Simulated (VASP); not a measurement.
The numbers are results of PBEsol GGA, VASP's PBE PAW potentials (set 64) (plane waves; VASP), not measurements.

A VASP calculation is set up with these files.

**INCAR**
```
SYSTEM=CrAgS2
PREC=Accurate; ENCUT=400; LREAL=.FALSE.
LASPH=.TRUE.; ICHARG=11
EDIFF=1E-7; NELM=100; ALGO=Normal
LMAXMIX=4
ISMEAR=0; SIGMA=0.05
GGA=PS
ISPIN=2
LWAVE=.FALSE.; LCHARG=.FALSE.; LORBIT=11
```

**POSCAR**
```
CrAgS2
1
    1.7355097597     1.0019969734     6.6571091716
   -1.7355097597     1.0019969734     6.6571091716
    0.0000000000    -2.0039939469     6.6571091716
Cr Ag S
1 1 2
Direct
  0.0009883151   0.0009883151   0.0009883151
  0.1535461133   0.1535461133   0.1535461133
  0.7341463890   0.7341463890   0.7341463890
  0.2727161825   0.2727161825   0.2727161825
```

**KPOINTS**
```
k-points along high-symmetry lines
12
Line-mode
Reciprocal
  0.000000   0.000000   0.000000 ! GAMMA
  0.500000   0.500000   0.500000 ! T

  0.500000   0.500000   0.500000 ! T
  0.818289   0.181711   0.500000 ! H_2

  0.500000  -0.181711   0.181711 ! H_0
  0.500000   0.000000   0.000000 ! L

  0.500000   0.000000   0.000000 ! L
  0.000000   0.000000   0.000000 ! GAMMA

  0.000000   0.000000   0.000000 ! GAMMA
  0.340855  -0.340855   0.000000 ! S_0

  0.659145   0.000000   0.340855 ! S_2
  0.500000   0.000000   0.500000 ! F

  0.500000   0.000000   0.500000 ! F
  0.000000   0.000000   0.000000 ! GAMMA
```

POTCAR, in this order: Cr_pv Ag S (PBE.64 set). Program: vasp_std. Read from the step before: CHGCAR. The INCAR's line for the spin-polarised start is left out here.

The run wrote:

OSZICAR:
```
       N       E                     dE             d eps       ncg     rms          rms(c)
DAV:   1     0.221914050320E+03    0.22191E+03   -0.15988E+04  8296   0.126E+03
DAV:   2    -0.960250996590E+01   -0.23152E+03   -0.22395E+03  8132   0.335E+02
DAV:   3    -0.227373008904E+02   -0.13135E+02   -0.12640E+02  9094   0.788E+01
DAV:   4    -0.230431379056E+02   -0.30584E+00   -0.30512E+00  9062   0.119E+01
DAV:   5    -0.230537307624E+02   -0.10593E-01   -0.10591E-01 10458   0.198E+00
DAV:   6    -0.230540990531E+02   -0.36829E-03   -0.36829E-03  9974   0.278E-01
DAV:   7    -0.230541032418E+02   -0.41886E-05   -0.41886E-05 10258   0.299E-02
DAV:   8    -0.230541033041E+02   -0.62274E-07   -0.62272E-07  8348   0.346E-03
   1 F= -.23054103E+02 E0= -.23054103E+02  d E =-.344155E-13  mag=     3.0000
```

OUTCAR:
```



 magnetization (x)

# of ion       s       p       d       tot
------------------------------------------
    1        0.034   0.033   2.774   2.842
    2        0.015   0.006   0.010   0.030
    3       -0.000  -0.032   0.000  -0.032
    4       -0.005  -0.078   0.000  -0.083
--------------------------------------------------
tot          0.043  -0.071   2.785   2.756
```
(Selected blocks of OUTCAR.)

File OUTCAR:
```
 val. band max:        6.5666421039   @ k =   0.1859  -0.1859   0.0000

 cond. band min:       7.0544274755   @ k =   0.5000   0.0000   0.5000



 spin component 1

 k-point     1 :       0.0000    0.0000    0.0000
  band No.  band energies     occupation
      1     -37.3719      1.00000
      2     -37.3390      1.00000
      3     -37.3390      1.00000
      4      -7.9712      1.00000
      5      -6.3204      1.00000
      6      -0.1621      1.00000
      7       1.5800      1.00000
      8       2.1233      1.00000
      9       2.1233      1.00000
     10       2.6306      1.00000
     11       2.6306      1.00000
     12       2.9330      1.00000
     13       2.9330      1.00000
     14       5.1656      1.00000
     15       5.1745      1.00000
     16       5.1745      1.00000
     17       5.4876      1.00000
     18       6.3201      1.00000
     19       6.3201      1.00000
     20       8.5865      0.00000
     21       8.8919      0.00000
     22       8.8919      0.00000

 k-point     2 :       0.0455    0.0455    0.0455
  band No.  band energies     occupation
      1     -37.3719      1.00000
      2     -37.3390      1.00000
      3     -37.3390      1.00000
      4      -7.9688      1.00000
      5      -6.3254      1.00000
      6      -0.1511      1.00000
      7       1.5837      1.00000
      8       2.1194      1.00000
      9       2.1194      1.00000
     10       2.6298      1.00000
     11       2.6298      1.00000
     12       2.9407      1.00000
     13       2.9407      1.00000
     14       5.0531      1.00000
     15       5.1751      1.00000
     16       5.1751      1.00000
     17       5.5729      1.00000
     18       6.3120      1.00000
     19       6.3120      1.00000
     20       8.6173      0.00000
     21       8.8970      0.00000
     22       8.8970      0.00000

 k-point     3 :       0.0909    0.0909    0.0909
  band No.  band energies     occupation
...
```

The density is held fixed in this step, so its total energy and stress have no physical meaning. The run has a spin-polarised start. With one Cr atom in the cell, the order is ferromagnetic; antiferromagnetic orders, such as the real compound takes at low temperature, need a larger cell and can shift the band edges.

The structure comes from a computed database's CrAgS2 entry (R3m); how it stands against other phases isn't given here. It was relaxed first, which changed the volume by -5 %.
